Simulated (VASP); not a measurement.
OSZICAR of a VASP run on AlN:

### OSZICAR
```
       N       E                     dE             d eps       ncg     rms          rms(c)
DAV:   1    -0.110737750212E+03   -0.11074E+03   -0.54401E-06   690   0.223E-02    0.459E-04
DAV:   2    -0.110737756618E+03   -0.64067E-05   -0.14194E-06   630   0.105E-02    0.335E-04
DAV:   3    -0.110737760346E+03   -0.37273E-05   -0.32511E-07   512   0.575E-03    0.206E-04
DAV:   4    -0.110737762071E+03   -0.17254E-05   -0.16630E-06   604   0.106E-02    0.126E-04
DAV:   5    -0.110737774319E+03   -0.12248E-04   -0.12105E-06   565   0.960E-03    0.112E-04
DAV:   6    -0.110737757887E+03    0.16432E-04   -0.16443E-07   470   0.420E-03    0.896E-05
DAV:   7    -0.110737761053E+03   -0.31655E-05   -0.26296E-07   470   0.488E-03    0.632E-05
DAV:   8    -0.110737763661E+03   -0.26079E-05   -0.14682E-07   470   0.375E-03    0.266E-05
DAV:   9    -0.110737765718E+03   -0.20577E-05   -0.11008E-07   484   0.330E-03    0.299E-05
DAV:  10    -0.110737759064E+03    0.66547E-05   -0.96822E-08   470   0.318E-03    0.266E-05
DAV:  11    -0.110737770839E+03   -0.11775E-04   -0.82276E-08   470   0.287E-03    0.249E-05
DAV:  12    -0.110737763392E+03    0.74467E-05   -0.28867E-08   470   0.173E-03    0.981E-06
DAV:  13    -0.110737765706E+03   -0.23135E-05   -0.13015E-08   470   0.114E-03    0.105E-05
DAV:  14    -0.110737763516E+03    0.21901E-05   -0.18403E-08   484   0.134E-03    0.734E-06
DAV:  15    -0.110737764775E+03   -0.12595E-05   -0.13046E-08   463   0.122E-03    0.628E-06
DAV:  16    -0.110737764104E+03    0.67099E-06   -0.10304E-08   456   0.109E-03
   1 F= -.11073776E+03 E0= -.11073776E+03  d E =-.177180E-13
```

Question: Which electronic solver shows in the log?

Answer: It is blocked Davidson (ALGO = Normal, or the opening steps of other solvers). The INCAR had ALGO = Normal.

Question: Can the final energy be trusted as converged?

Answer: The calculation finished and met its thresholds. It stopped with EDIFF = 1E-6, NELM = 100 (r2SCAN meta-GGA, plane waves, VASP's PBE PAW potentials (set 64)). This holds for the electrons only: it was a single-point run at fixed atomic positions, where forces of up to 0.24 eV/Å remain, so the energy is not that of a relaxed slab.

The cell is a thin slab with vacuum, built from AlN (zinc blende, a metastable form; wurtzite is the usual one): (110) face.
